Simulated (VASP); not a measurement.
These are PBE GGA, VASP's PBE PAW potentials (set 64) (plane waves; VASP) values and carry that method's errors.

VASP ran on this input.

### POSCAR
```
BeO
1
    2.6942800000     0.0000000000     0.0000000000
   -1.3471400000     2.3333150000     0.0000000000
    0.0000000000     0.0000000000     4.3760200000
Be O
2 2
Direct
  0.3306250000   0.6657250000  -0.0064530000
  0.6766870000   0.3464000000   0.5004210000
  0.3242790000   0.6611880000   0.3779190000
  0.6684100000   0.3266870000   0.8831140000
```

KPOINTS:
```
Automatic mesh
0
Gamma
7 7 4
0 0 0
```

INCAR:
```
ISMEAR  =  0
ALGO  =  Normal
SIGMA  =  0.01
ENCUT  =  400   ! plane-wave cut-off (eV)
LASPH  =  .True.   ! aspherical one-centre terms
EDIFF  =  1E-6
LREAL  =  .False.
SYSTEM  =  BeO
ISIF  =  2   ! forces and stress, cell fixed
GGA  =  PE   ! PBE
LWAVE  =  .False.
LCHARG  =  .False.
PREC  =  Accurate
NELM  =  100
```

POTCAR, in this order: Be O (PBE.64 set). Program: vasp_std.

Output

File OSZICAR:
```
       N       E                     dE             d eps       ncg     rms          rms(c)
DAV:   1     0.431032420851E+02    0.43103E+02   -0.77028E+03  2416   0.104E+03
DAV:   2    -0.282409287667E+02   -0.71344E+02   -0.67888E+02  2988   0.246E+02
DAV:   3    -0.306091453907E+02   -0.23682E+01   -0.23602E+01  3148   0.486E+01
DAV:   4    -0.306269045134E+02   -0.17759E-01   -0.17750E-01  2888   0.468E+00
DAV:   5    -0.306271378258E+02   -0.23331E-03   -0.23329E-03  3120   0.465E-01    0.898E+00
DAV:   6    -0.284854085385E+02    0.21417E+01   -0.70633E+00  2768   0.238E+01    0.295E+00
DAV:   7    -0.284647584834E+02    0.20650E-01   -0.15168E-01  2916   0.386E+00    0.188E+00
DAV:   8    -0.284713890557E+02   -0.66306E-02   -0.40305E-02  2560   0.285E+00    0.256E-01
DAV:   9    -0.284703980925E+02    0.99096E-03   -0.31299E-03  3144   0.552E-01    0.678E-02
DAV:  10    -0.284706755615E+02   -0.27747E-03   -0.50950E-04  2772   0.204E-01    0.354E-02
DAV:  11    -0.284706760392E+02   -0.47770E-06   -0.40168E-05  3060   0.663E-02    0.117E-02
DAV:  12    -0.284706747164E+02    0.13228E-05   -0.13635E-05  2760   0.347E-02    0.228E-03
DAV:  13    -0.284706747580E+02   -0.41614E-07   -0.31297E-07  1972   0.692E-03
   1 F= -.28470675E+02 E0= -.28470675E+02  d E =-.218725E-27
```

### OUTCAR
```
------------------------ aborting loop because EDIFF is reached ----------------------------------------
  FORCE on cell =-STRESS in cart. coord.  units (eV):
  Direction    XX          YY          ZZ          XY          YZ          ZX
  --------------------------------------------------------------------------------------
  Total       -0.0359859     -0.2080676     -0.5250571      0.2696860     -0.1186840     -0.0361900
  in kB       -2.0957871    -12.1176856    -30.5788890     15.7062882     -6.9120603     -2.1076745
  external PRESSURE =     -14.9307872 kB  Pullay stress =       0.0000000 kB
  volume of cell :       27.51
      direct lattice vectors                 reciprocal lattice vectors
     2.694280000  0.000000000  0.000000000     0.371156673  0.214287398  0.000000000
    -1.347140000  2.333315000  0.000000000     0.000000000  0.428574796  0.000000000
     0.000000000  0.000000000  4.376020000     0.000000000  0.000000000  0.228518151
 POSITION                                       TOTAL-FORCE (eV/Angst)
 -----------------------------------------------------------------------------------
     -0.00603      1.55335      4.34778         0.186694     -0.149596      0.627824
      1.35653      0.80826      2.18985        -0.296128     -0.481797     -0.119776
     -0.01701      1.54276      1.65378         0.355662      0.405999      0.123108
      1.36079      0.76226      3.86452        -0.246228      0.225394     -0.631156
 -----------------------------------------------------------------------------------
    total drift:                                0.000286      0.000332     -0.000577
  FREE ENERGIE OF THE ION-ELECTRON SYSTEM (eV)
  ---------------------------------------------------
  free  energy   TOTEN  =       -28.4706747580 eV

  energy  without entropy=      -28.4706747580  energy(sigma->0) =      -28.47067476
```
(Selected blocks of OUTCAR.)

At this cut-off the stress carries a Pulay error, which pulls relaxed volumes low.

The structure comes from a computed database's BeO entry; how it stands against other phases isn't given here. The cell was not relaxed at this level, atoms are displaced from their ideal sites.
